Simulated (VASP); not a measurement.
VASP runs on Mg (hcp) share one base input (PBE GGA, plane waves, VASP's PBE PAW potentials (set 64)) and change the settings named in each case.

**KPOINTS**
```
kpoints
0
gamma
 12 12 7
```

File POSCAR:
```
Mg
1
    1.5906570000    -2.8205470000     0.0000000000
    1.5906570000     2.8205470000     0.0000000000
    0.0000000000     0.0000000000     5.1992980000
Mg
2
Direct
  0.3333330000   0.6666670000   0.2500000000
  0.6813880000   0.3480540000   0.7500000000
```

INCAR:
```
SYSTEM  =  Mg
PREC  =  Accurate; ENCUT  =  400; LREAL  =  .FALSE.
LASPH  =  .TRUE.
EDIFF  =  1E-6; NELM  =  100; ALGO  =  Normal
ISMEAR  =  1; SIGMA  =  0.1
GGA  =  PE
ISIF  =  2
LWAVE  =  .FALSE.; LCHARG  =  .FALSE.
```

POTCAR, in this order: Mg (PBE.64 set). Program: vasp_std.

| change | irreducible k-points |
|---|---|
| base run | 296 |
| ISYM = -1 | 1008 |
| ISYM = 0 | 506 |
| ISYM = 1 | 296 |
| SYMPREC = 1E-3 | 296 |

Left out are runs that ran out of time, are held back, or changed the cell or the kind of run, fixed moments of cells without a moment, rows past the twelfth, gaps on odd meshes, pressures of charged cells and columns that move by less than the noise.

The compound is Mg in the hcp structure. The cell was not relaxed at this level, it is distorted from the ideal structure.
